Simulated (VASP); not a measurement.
Consider the following.

```yaml
crystal:
  lattice:
    - [1.24514, -2.15665, 0.00000]
    - [1.24514, 2.15665, 0.00000]
    - [0.00000, 0.00000, 4.02320]
  atoms:
    - { symbol: Co, position: [0.33333, 0.66667, 0.25000], spin: 1.6 }
    - { symbol: Co, position: [0.66087, 0.33913, 0.75000], spin: 1.6 }
```

These are PBE GGA, VASP's PBE PAW potentials (set 64) (plane waves; VASP 6.6.1) values and carry that method's errors. Numerical set-up: 480 eV cut-off, 16×16×8 Γ-centred mesh, first-order Methfessel-Paxton smearing of 0.10 eV, potentials Co.

Question: Give the force on each atom (eV/Å).

Answer: 
```json
[
 {"atom": "Co1", "Fx": "0.000", "Fy": "0.070", "Fz": "0.000"},
 {"atom": "Co2", "Fx": "0.000", "Fy": "-0.070", "Fz": "0.000"}
]
```

Question: Give the stress tensor in GPa (positive for a compressed cell).

Answer: 
```
-0.69   0.00   0.00
 0.00   0.05   0.00
 0.00   0.00   0.01
```
The pressure is its mean diagonal, -0.21 GPa.

The compound is Co in the hcp structure. This cell was strained or had an atom moved on purpose.
